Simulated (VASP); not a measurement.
All values below come from LDA (Ceperley-Alder, Perdew-Zunger), VASP's LDA PAW potentials (set 64) (plane waves; VASP).

Input for VASP

POSCAR:
```
C
1
    2.4754427829     0.0000000000     0.0000000000
    0.0000000000     2.5004472555     0.0000000000
    0.0000000000     0.0000000000     3.5376172282
C
4
Direct
  0.0000000000   0.0000000000   0.9998305508
  0.5000000000   0.0000000000   0.2501694492
  0.5000000000   0.5000000000   0.4998305508
  0.0000000000   0.5000000000   0.7501694492
```

**KPOINTS**
```
Automatic mesh
0
Gamma
9 9 6
0 0 0
```

### INCAR
```
ALGO = Normal
EDIFF = 1E-6
EDIFFG = -0.01
ENCUT = 620
IBRION = 2
ISIF = 3
ISMEAR = 0
LASPH = T
LATTICE_CONSTRAINTS = .FALSE. .FALSE. .TRUE.
LCHARG = F
LREAL = F
LWAVE = F
NELM = 100
NSW = 30
PREC = Accurate
SIGMA = 0.05
SYSTEM = C
```

POTCAR, in this order: C (LDA.64 set). Program: vasp_std.

The resulting files:

**OSZICAR**
```
       N       E                     dE             d eps       ncg     rms          rms(c)
DAV:   1     0.316650592325E+02    0.31665E+02   -0.98774E+03  2400   0.152E+03
DAV:   2    -0.398190385359E+02   -0.71484E+02   -0.66096E+02  3436   0.230E+02
DAV:   3    -0.422398658093E+02   -0.24208E+01   -0.24074E+01  3124   0.399E+01
DAV:   4    -0.422604109774E+02   -0.20545E-01   -0.20516E-01  2960   0.422E+00
DAV:   5    -0.422607553963E+02   -0.34442E-03   -0.34415E-03  3068   0.488E-01    0.838E+00
DAV:   6    -0.409545874130E+02    0.13062E+01   -0.91192E-01  2640   0.757E+00    0.487E+00
DAV:   7    -0.405006503570E+02    0.45394E+00   -0.10274E+00  2736   0.815E+00    0.107E+00
DAV:   8    -0.405000054519E+02    0.64491E-03   -0.18425E-02  2972   0.120E+00    0.461E-02
DAV:   9    -0.404999896676E+02    0.15784E-04   -0.23776E-04  2812   0.137E-01    0.243E-02
DAV:  10    -0.404999941667E+02   -0.44992E-05   -0.72548E-06  3004   0.242E-02    0.395E-03
DAV:  11    -0.404999937745E+02    0.39227E-06   -0.95286E-07  2016   0.838E-03
   1 F= -.40499994E+02 E0= -.40499994E+02  d E =-.405000E+02
```

**OUTCAR**
```
------------------------ aborting loop because EDIFF is reached ----------------------------------------
  FORCE on cell =-STRESS in cart. coord.  units (eV):
  Direction    XX          YY          ZZ          XY          YZ          ZX
  --------------------------------------------------------------------------------------
  Total        1.5612556     -0.1059871      0.0006596      0.0000000      0.0000000      0.0000000
  in kB      114.2360443     -7.7550084      0.0482611      0.0000000      0.0000000      0.0000000
  external PRESSURE =      35.5097657 kB  Pullay stress =       0.0000000 kB
  volume of cell :       21.90
      direct lattice vectors                 reciprocal lattice vectors
     2.475442783  0.000000000  0.000000000     0.403968133  0.000000000  0.000000000
     0.000000000  2.500447256  0.000000000     0.000000000  0.399928452  0.000000000
     0.000000000  0.000000000  3.537617228     0.000000000  0.000000000  0.282676145
 POSITION                                       TOTAL-FORCE (eV/Angst)
 -----------------------------------------------------------------------------------
      0.00000      0.00000      3.53702        -0.000000      0.000000     -0.000232
      1.23772      0.00000      0.88500         0.000000     -0.000000      0.000232
      1.23772      1.25022      1.76821         0.000000      0.000000     -0.000232
      0.00000      1.25022      2.65381         0.000000     -0.000000      0.000232
 -----------------------------------------------------------------------------------
    total drift:                                0.000000      0.000000     -0.000000
  FREE ENERGIE OF THE ION-ELECTRON SYSTEM (eV)
  ---------------------------------------------------
  free  energy   TOTEN  =       -40.4999937745 eV

  energy  without entropy=      -40.4999937745  energy(sigma->0) =      -40.49999377

 reached required accuracy - stopping structural energy minimisation
```
(Selected blocks of OUTCAR.)

The compound is C in the diamond structure. This cell is a film held at an in-plane strain of -1 % and +0 %.
